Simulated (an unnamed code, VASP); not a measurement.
# Cross-check of BN (F-43m) between VASP and the unnamed code

One calculation is typed for both programs; each brings its own data sets. How far apart do they land? The cell is taken from a series of runs on this material, whose earlier steps may have relaxed, scaled, displaced or heated it; both programs get it as it stands.

Method: plane waves, with VASP 6.6.1 beside it; PBEsol, in the unnamed code.

### 1. Set-up

Symmetry: F-43m, No. 216, cubic system. The conventional cell has a = 3.610 Å, b = 3.610 Å, c = 3.610 Å, α = 90.00°, β = 90.00°, γ = 90.00°. B has 4 N at 1.56 Å nearest. N has 4 B at 1.56 Å nearest. Farther neighbours and most contacts between anions are not listed.

As a file:

```cif
data_structure
_symmetry_space_group_name_H-M 'F-43m'
_symmetry_Int_Tables_number 216
_cell_length_a 3.6100
_cell_length_b 3.6100
_cell_length_c 3.6100
_cell_angle_alpha 90.000
_cell_angle_beta 90.000
_cell_angle_gamma 90.000
_cell_volume 47.05
loop_
_atom_site_label
_atom_site_type_symbol
_atom_site_symmetry_multiplicity
_atom_site_Wyckoff_symbol
_atom_site_fract_x
_atom_site_fract_y
_atom_site_fract_z
_atom_site_occupancy
B1 B 4 a 0.00000 0.00000 0.00000 1
N1 N 4 d 0.25000 0.25000 0.75000 1
```

### 2. VASP: relaxation of cell and atoms, PBEsol

The relaxed volume is the usual yardstick between codes: in a stiff, nearly cubic crystal its relative difference is about their pressure difference at one cell divided by the bulk modulus.

Lines of VASP's logs that name or quote its potential files are left out.

INCAR

```
SYSTEM = BN
PREC = Accurate
ENCUT = 600
EDIFF = 1E-07
NELM = 120
ISMEAR = 0
SIGMA = 0.01
LREAL = .FALSE.
ALGO = Normal
GGA = PS
NBANDS = 10
LORBIT = 11
LWAVE = .FALSE.
LCHARG = .FALSE.
ISIF = 3
IBRION = 2
NSW = 80
EDIFFG = -0.005
LASPH = .TRUE.
GGA_COMPAT = .FALSE.
NELMIN = 4
EFERMI = MIDGAP
```

POSCAR

```
BN
1.0
    0.0000000000      1.8050000000      1.8050000000
    1.8050000000      0.0000000000      1.8050000000
    1.8050000000      1.8050000000      0.0000000000
B N
1 1
Direct
    0.0000000000      0.0000000000      0.0000000000
    0.2500000000      0.2500000000      0.2500000000
```

KPOINTS

```
Automatic mesh
0
Gamma
13 13 13
0 0 0
```

The projector-augmented-wave data sets are B and N (PBE family, release 64).

Run with:

```sh
mpirun -np 1 vasp_std
```

Numbers of over 12 decimals in the logs are rounded to 6 here.

The log of the run:

```text
[banner, memory and clock lines left out]
running    1 mpi-ranks, on    1 nodes
 distrk:  each k-point on    1 cores,    1 groups
 distr:  one band on    1 cores,    1 groups

 POSCAR found type information on POSCAR B N
 POSCAR found :  2 types and       2 ions
|                                                                             |
|               ----> ADVICE to this user running VASP <----                  |
|                                                                             |
|     You enforced a specific xc type in the INCAR file but a different       |
|     [... a line on the potential file left out ...]
|     I HOPE YOU KNOW WHAT YOU ARE DOING!                                     |
|                                                                             |

 LDA part: xc-table for (Slater+PW92), standard interpolation
 POSCAR, INCAR and KPOINTS ok, starting setup
 FFT: planning ... GRIDC
 FFT: planning ... GRID_SOFT
 FFT: planning ... GRID
 WAVECAR not read
 entering main loop
       N       E                     dE             d eps       ncg     rms          rms(c)
DAV:   1     0.136411336369E+02    0.13641E+02   -0.55320E+03  1696   0.896E+02
DAV:   2    -0.187069458622E+02   -0.32348E+02   -0.31314E+02  2002   0.195E+02
DAV:   3    -0.193018830216E+02   -0.59494E+00   -0.59408E+00  2002   0.236E+01
DAV:   4    -0.193027181223E+02   -0.83510E-03   -0.83507E-03  1870   0.925E-01
DAV:   5    -0.193027189312E+02   -0.80893E-06   -0.80892E-06  1920   0.298E-02    0.655E+00
DAV:   6    -0.184565976316E+02    0.84612E+00   -0.27667E+00  2068   0.108E+01    0.325E+00
DAV:   7    -0.183713326902E+02    0.85265E-01   -0.94638E-02  1860   0.265E+00    0.185E+00
DAV:   8    -0.183507130354E+02    0.20620E-01   -0.35264E-02  1894   0.138E+00    0.184E-01
DAV:   9    -0.183507328893E+02   -0.19854E-04   -0.69682E-04  1822   0.256E-01    0.743E-02
DAV:  10    -0.183507500499E+02   -0.17161E-04   -0.58709E-05  1896   0.773E-02    0.131E-02
DAV:  11    -0.183507518358E+02   -0.17859E-05   -0.39300E-06  1954   0.162E-02    0.710E-03
DAV:  12    -0.183507518900E+02   -0.54177E-07   -0.99870E-07  1870   0.736E-03
   1 F= -.18350752E+02 E0= -.18350752E+02  d E =-.183508E+02
 curvature:   0.00 expect dE= 0.000E+00 dE for cont linesearch  0.000E+00
 trial: gam= 0.00000 g(F)=  0.431E-48 g(S)=  0.439E-03 ort = 0.000E+00 (trialstep = 0.100E+01)
 search vector abs. value=  0.439E-03
 bond charge predicted
       N       E                     dE             d eps       ncg     rms          rms(c)
DAV:   1    -0.183512695880E+02   -0.51775E-03   -0.15286E-02  1806   0.107E+00    0.166E-01
DAV:   2    -0.183507738183E+02    0.49577E-03   -0.20469E-03  1948   0.325E-01    0.458E-02
DAV:   3    -0.183507505934E+02    0.23225E-04   -0.66238E-05  1784   0.729E-02    0.178E-02
DAV:   4    -0.183507437229E+02    0.68705E-05   -0.88869E-06  1844   0.236E-02    0.523E-03
DAV:   5    -0.183507437004E+02    0.22487E-07   -0.43077E-07  1844   0.523E-03
   2 F= -.18350744E+02 E0= -.18350744E+02  d E =0.818957E-05
 trial-energy change:    0.000008  1 .order    0.000012   -0.000439    0.000463
 step:   0.4931(harm=  0.4866)  dis= 0.00000  next Energy=   -18.350861 (dE=-0.109E-03)
 bond charge predicted
       N       E                     dE             d eps       ncg     rms          rms(c)
DAV:   1    -0.183509975436E+02   -0.25382E-03   -0.39154E-03  1806   0.542E-01    0.842E-02
DAV:   2    -0.183508688608E+02    0.12868E-03   -0.53012E-04  1942   0.165E-01    0.232E-02
DAV:   3    -0.183508627600E+02    0.61008E-05   -0.16904E-05  1786   0.369E-02    0.904E-03
DAV:   4    -0.183508607206E+02    0.20395E-05   -0.22921E-06  1846   0.120E-02    0.265E-03
DAV:   5    -0.183508606131E+02    0.10754E-06   -0.10717E-07  1036   0.265E-03    0.153E-03
DAV:   6    -0.183508605546E+02    0.58497E-07   -0.91970E-09   868   0.147E-03
   3 F= -.18350861E+02 E0= -.18350861E+02  d E =-.108665E-03
 curvature:  -0.24 expect dE=-0.423E-08 dE for cont linesearch -0.423E-08
 trial: gam= 0.00000 g(F)=  0.456E-47 g(S)=  0.174E-07 ort =-0.276E-05 (trialstep = 0.899E+00)
 search vector abs. value=  0.175E-07
 reached required accuracy - stopping structural energy minimisation
```

From OUTCAR (step 2):

```text
ion  position               nearest neighbor table
   1  0.000  0.000  0.000-   2 1.56   2 1.56   2 1.56   2 1.56
   2  0.250  0.250  0.250-   1 1.56   1 1.56   1 1.56   1 1.56

  LATTYP: Found a face centered cubic cell.
 ALAT       =     3.6100000000

 Subroutine GETGRP returns: Found 24 space group operations
 (whereof 24 operations were pure point group operations)

The static configuration has the point symmetry T_d .

 Found     84 irreducible k-points:

   k-points           NKPTS =     84   k-points in BZ     NKDIM =     84   number of bands    NBANDS=     10

   dimension x,y,z NGX =    20 NGY =   20 NGZ =   20
   dimension x,y,z NGXF=    40 NGYF=   40 NGZF=   40

   ENCUT  =  600.0 eV  44.10 Ry    6.64 a.u.   5.10  5.10  5.10*2*pi/ulx,y,z

   NELECT =       8.0000    total number of electrons

 k-points in reciprocal lattice and weights: Automatic mesh
   0.00000000  0.00000000  0.00000000       0.000
   0.07692308  0.00000000  0.00000000       0.004
   0.15384615  0.00000000  0.00000000       0.004
   0.23076923  0.00000000  0.00000000       0.004
   0.30769231  0.00000000  0.00000000       0.004
   0.38461538  0.00000000  0.00000000       0.004
   0.46153846  0.00000000  0.00000000       0.004
   0.07692308  0.07692308  0.00000000       0.003
   0.15384615  0.07692308  0.00000000       0.011
[...]
-0.30769231  0.46153846  0.15384615       0.011
  -0.30769231  0.46153846  0.23076923       0.011

 average (electrostatic) potential at core
       1 -24.3963       2 -60.3135

 E-fermi :   9.6285

 k-point     1 :       0.0000    0.0000    0.0000
  band No.  band energies     occupation
      1     -12.8841      2.00000
      2       7.4483      2.00000
      3       7.4483      2.00000
      4       7.4483      2.00000
      5      16.2423      0.00000
      6      16.2423      0.00000
      7      16.2423      0.00000
      8      17.8286      0.00000
      9      32.0885      0.00000
    ...

 k-point     2 :       0.0769    0.0000    0.0000
  band No.  band energies     occupation
      1     -12.7385      2.00000
      2       6.6517      2.00000
      3       7.2905      2.00000
      4       7.2905      2.00000
      5      16.4291      0.00000
      6      16.4812      0.00000
      7      16.4812      0.00000
      8      18.3162      0.00000
      9      31.8762      0.00000
    ...

 k-point     3 :       0.1538    0.0000    0.0000
  band No.  band energies     occupation
      1     -12.3059      2.00000
      2       4.7674      2.00000
      3       6.8964      2.00000
      4       6.8964      2.00000
      5      16.7302      0.00000
      6      17.0559      0.00000
      7      17.0559      0.00000
      8      19.5003      0.00000
      9      31.3304      0.00000
    ...

  Total        0.0004905      0.0004905      0.0004905      0.0000000      0.0000000     -0.0000000
  in kB        0.0670011      0.0670011      0.0670011      0.0000000      0.0000000     -0.0000000
  external PRESSURE =       0.0670011 kB  Pullay stress =       0.0000000 kB

  energy-cutoff  :      600.00
  volume of cell :       11.73
      direct lattice vectors                 reciprocal lattice vectors
     0.000000000  1.803327824  1.803327824    -0.277265172  0.277265172  0.277265172
     1.803327824 -0.000000000  1.803327824     0.277265172 -0.277265172  0.277265172
     1.803327824  1.803327824 -0.000000000     0.277265172  0.277265172 -0.277265172

 POSITION                                       TOTAL-FORCE (eV/Angst)
 -----------------------------------------------------------------------------------
      0.00000     -0.00000      0.00000        -0.000000     -0.000000     -0.000000
      0.90166      0.90166      0.90166         0.000000      0.000000      0.000000
 -----------------------------------------------------------------------------------
    total drift:                                0.000000      0.000000      0.000000

  FREE ENERGIE OF THE ION-ELECTRON SYSTEM (eV)
  ---------------------------------------------------
  free  energy   TOTEN  =       -18.3508605546 eV

  energy  without entropy=      -18.3508605546  energy(sigma->0) =      -18.35086055

 reached required accuracy - stopping structural energy minimisation

 total charge
# of ion       s       p       d       tot
------------------------------------------
    1        0.678   1.370   0.000   2.047
    2        1.205   2.750   0.000   3.955
--------------------------------------------------
tot          1.882   4.120   0.000   6.003

[... 3 further parts left out ...]
```

The run keeps the 24 symmetry operations of its start, so it cannot find a distortion of lower symmetry.

### 3. The unnamed code: relaxation of cell and atoms, PBEsol

The unnamed code runs on its PAW soft_1 files.

The same cell, functional and mesh now go to the unnamed code.

input.yaml

```yaml
crystal:
  lattice:
    - [0.0, 1.805, 1.805]
    - [1.805, 0.0, 1.805]
    - [1.805, 1.805, 0.0]
  atoms:
    - { symbol: B, position: [0.0, 0.0, 0.0] }
    - { symbol: "N", position: [0.25, 0.25, 0.25] }
basis:
  ecutwfc: 420
  xc_grid: 2
hamiltonian:
  xc: pbesol
  pseudopotentials: { kind: paw, paw: { folder: soft_1 }, xc_functional: pbe }
kpoints:
  mp_grid: { grid: [13, 13, 13] }
scf:
  occupations: { method: fixed }
  max_iter: 100
relax:
  f_tol: 0.005
  max_steps: 60
  cell: {}
output:
  forces: true
  stress: true
checkpoint:
  write: "../cell.run"
  compress: false
  write_wavefunctions: false
  write_every: 100000
```

Run with:

```sh
dft run input.yaml --threads 4 --pin off --max-ram 7536MiB --backend cpu --events-out ev --progress --plain --runs-dir out
```

The log of the run:

```text
Engine: dft, aarch64-unknown-linux-gnu
Pseudopotentials: kind: paw
Pseudopotential: B, paw, valence charge 3, recommended cutoff 420 eV (normal), soft_1/B.paw
Pseudopotential: N, paw, valence charge 5, recommended cutoff 420 eV (normal), soft_1/N.paw
Functional definition: PBEsol
  exchange = pbesol_x
  correlation = pbesol_c
Crystal: 2 atoms, lattice volume = 11.761 Å³
Basis set: ecut = 420 eV, 259 PW (Γ), exchange–correlation on 36×36×36 points (8 copies of the dense FFT grid, shifted against one another)
Bands: 8, of which v1, the nominal top of the filled ones, is band 4 counted from 1 (3 counted from 0)
Symmetry: 24 space group operations
Space group: F-43m (ITA 216), of the structure as read, at distance tolerance 2.3e-5 Å
k-points: 84 of 2197 (time reversal used)
Non-local potential: B, projectors of the file, l = 0: 2, l = 1: 2, l = 2: 1
Non-local potential: N, projectors of the file, l = 0: 2, l = 1: 2, l = 2: 1
PAW form: soft (Blöchl's): semilocal exchange-correlation on the pseudo side does not see the compensation charge
PAW frozen core: B, regenerated for the run's functional, and the local potential with it (the file was generated under x = pbe(κ = 0.804, μ = 0.219515), c = pbe(β = 0.066725))
PAW frozen core: N, regenerated for the run's functional, and the local potential with it (the file was generated under x = pbe(κ = 0.804, μ = 0.219515), c = pbe(β = 0.066725))
PAW one-centre angular grid: B, 110 points (default); XC on 64 Gauss nodes
PAW one-centre angular grid: N, 110 points (default); XC on 64 Gauss nodes
Initial density: superposition of atomic densities (chi_scale 0.1, normalization cell, long waves kept (reshape's long-wave potential 0.00 eV rms))
Initial wavefunctions: pseudopotential atomic-orbital guess
Functional: x = pbesol(κ = 0.804, μ = 0.123457), c = pbesol(β = 0.046)
SCF iter   1: F=—  HF=-534.474063 eV  |F-HF|=—  |Δ(HF+E_count)|=         —  Δρ=1.40e-1  dr2=1.85e0  ethr=3.10e-3  ⟨swp⟩=3.8  Hψ=3814  notcnv=0  defer=141
preconditioner: auto → none  [insulator: Δε(μ)=5.680 eV  Ē_g=20.361 eV  n_scr=0 (ndim 8)  ℏωp=30.6 eV  f_vac=0.000  ε∞_Penn≈3.3]
SCF iter   2: F=—  HF=-533.900161 eV  |F-HF|=—  |Δ(HF+E_count)|=   5.74e-1  Δρ=6.21e-2  dr2=2.43e-1  ethr=3.10e-3  ⟨swp⟩=2.1  Hψ=1957  notcnv=0  defer=34
SCF iter   3: F=—  HF=-533.845638 eV  |F-HF|=—  |Δ(HF+E_count)|=   5.45e-2  Δρ=2.17e-2  dr2=3.26e-2  ethr=3.04e-3  ⟨swp⟩=3.0  Hψ=1111  notcnv=0  defer=141
SCF iter   4: F=—  HF=-533.839893 eV  |F-HF|=—  |Δ(HF+E_count)|=   5.74e-3  Δρ=2.66e-3  dr2=2.86e-4  ethr=4.08e-4  ⟨swp⟩=3.0  Hψ=1182  notcnv=0  defer=158
SCF iter   5: F=—  HF=-533.839939 eV  |F-HF|=—  |Δ(HF+E_count)|=   4.55e-5  Δρ=2.23e-4  dr2=2.95e-6  ethr=3.58e-6  ⟨swp⟩=2.7  Hψ=987  notcnv=0  defer=159
SCF iter   6: F=—  HF=-533.839938 eV  |F-HF|=—  |Δ(HF+E_count)|=   1.14e-6  Δρ=1.88e-5  dr2=9.30e-9  ethr=1.25e-9  ⟨swp⟩=2.9  Hψ=2566  notcnv=0
SCF iter   7: F=-533.839938 eV  HF=-533.839938 eV  |F-HF|=7.90e-11  |Δ(HF+E_count)|=   2.39e-9  Δρ=2.28e-6  dr2=2.92e-10  ethr=1.16e-10  ⟨swp⟩=1.0  Hψ=2016  notcnv=0
SCF 1 converged in 7 iterations: F = -533.839938 eV  dr2 = 2.92e-10
  greatest PAW one-centre occupation: 0.786 electrons in one spin orbital (limit 2), on the N atom at site 1 (counted from 0), in its partial waves of l = 0
relax step   1: F+E_penalty+E_count = -533.83993780 eV  Δ(F+E_penalty+E_count) = +0.000e0 eV  max|allowed force component| = 3.562e-16 eV/Å  Δτ_max = 0.0000 Å  P = -1.563 GPa  Ω = 11.761 Å³  (7 SCF iters, dr2 threshold 1.00e-7 eV, accepted)
[...]
relax step   2: F+E_penalty+E_count = -533.84023541 eV  Δ(F+E_penalty+E_count) = -2.976e-4 eV  max|allowed force component| = 1.525e-16 eV/Å  Δτ_max = 0.0000 Å  P = -0.657 GPa  Ω = 11.734 Å³  energy of the carried Pulay correction = +1.078e-4 eV  (4 SCF iters, dr2 threshold 2.00e-7 eV, accepted)
[...]
relax step   3: F+E_penalty+E_count = -533.84035382 eV  Δ(F+E_penalty+E_count) = -1.184e-4 eV  max|allowed force component| = 1.203e-16 eV/Å  Δτ_max = 0.0000 Å  P = +0.002 GPa  Ω = 11.714 Å³  energy of the carried Pulay correction = +1.857e-4 eV  (4 SCF iters, dr2 threshold 2.00e-7 eV, accepted)
[...]
relax step   4: F+E_penalty+E_count = -533.84024434 eV  Δ(F+E_penalty+E_count) = +1.095e-4 eV  max|allowed force component| = 1.485e-16 eV/Å  Δτ_max = 0.0000 Å  P = -0.027 GPa  Ω = 11.714 Å³  stress off target by 2.66e-2 GPa  SCF on the basis re-selected at this cell (its energy is not comparable with the rows above)  (4 SCF iters)
basis re-selected at this cell: Δ(F+E_penalty+E_count) = +1.095e-4 eV, ΔP = -0.029 GPa vs the last step (what re-selecting the basis moved, of the pressure what is left beyond the Pulay correction that the steps carried, after the strain that the cell walked since its last selection, with what the two solves' SCF thresholds leave and, on support functions, any second-order correction that the steps lacked; it is no m [...]
SCF converged after 4 iterations
Free energy (F): -533.840244 eV
Harris-Foulkes:  -533.840244 eV  (|F-HF|=1.36e-12)
Internal energy: -533.840244 eV  (E = F + TS)
E sigma→0 (E₀):  -533.840244 eV
Fermi energy:    11.255636 eV
--- Per-component energies (eV) ---
  E_band       = 26.551379
  E_kinetic    = 183.483599
  E_local      = -157.156918  (includes V_loc(G=0)·N_el)
  E_nonlocal   = 42.384228
  E_hartree    = 48.140540
  E_xc         = -92.575421
  E_vxc        = -114.924666  (∫ρ·V_xc dr)
  E_paw        = -198.798392  (= ΣΔE_a)
  E_vpaw       = -23.516861  (= ΣTr[D̂ρ^β])
  E_aug_tail   = 0.000926  (compensation charges beyond the density's cutoff)
  E_ewald      = -359.361617
  E_core_change = 0.042810  (= ΣΔE_core)
  E_smearing   = -0.000000  (= −TS)
  E_closure    = 0.000000  (closes the sum)
  Σ components = -533.840244   (vs F -533.840244, Δ=0.00e0)
--- Forces (eV/Å), atoms counted from 1 ---
  atom   1  B      0.00000000    -0.00000000    -0.00000000
  atom   2  N     -0.00000000    -0.00000000     0.00000000
  max |Σ_I F_I| component: 2.95e-16 eV/Å
--- Stress (GPa, compression-positive) ---
       -0.026570       0.000000       0.000000
        0.000000      -0.026570       0.000000
       -0.000000       0.000000      -0.026570
  P = ⅓ Tr σ = -0.0266 GPa (-0.266 kbar)
--- Relaxed structure (3 steps of the walk, 3 accepted, 1 SCFs on fresh bases) ---
  F+E_penalty+E_count = -533.84024434 eV   max|allowed force component| = 1.485e-16 eV/Å   (the final SCF, on the basis selected at the relaxed cell)
  cell:  # Å, volume = 11.7143 Å³
    - [0, 1.802586, 1.802586]
    - [1.802586, 0, 1.802586]
    - [1.802586, 1.802586, 0]
  atoms:
    - { symbol: B, position: [0, 0, 0] }
    - { symbol: N, position: [0.25, 0.25, 0.25] }
```

The job ended after 1.8 s (4 threads of Arm Neoverse N1, shared host; peak memory 0.26 GiB).

### 4. Comparison

Known differences besides the potentials themselves: fixed occupations in the unnamed code, narrow Gaussian smearing in VASP; the cutoff is 420 eV in the unnamed code and 600 eV in VASP; the unnamed code makes its cores anew for this functional, VASP keeps those of its PBE data sets; the unnamed code adds a Pulay correction to the stress that steers its cell, VASP none. Total energies have different zeros and are not compared.

The two programs side by side:

```tsv
quantity	unnamed code	VASP	difference
volume (Å³)	11.71	11.73	-0.12 %
edge a after relaxation, in the typed setting (Å)	2.549	2.550	-0.04 %
```

### 5. What came out

- difference in volume (relaxation of cell and atoms, PBEsol): -0.12 %

What this shows: The difference in volume is -0.12 % (relaxation of cell and atoms, PBEsol), within the 1.2 % picked in this series as the mark of a large difference, as far as the stopping tolerances let one tell. How closely two codes agree says nothing of how well the functional describes the real material.

[Lines on the potential files, build, host, timing and source positions are cut from VASP's logs without a mark.]

[Logs are printed without paths, hosts, clocks, repeated set-up lines and the standing remarks that a program may print on its own settings, such as how far it seeks lower states.]

[Hosts, paths, dates, database ids (printed as entryN), source tags and the programs' standing remarks are cut or masked in the printed files.]

[VASP runs that did not converge can be left out without a line of their own.]
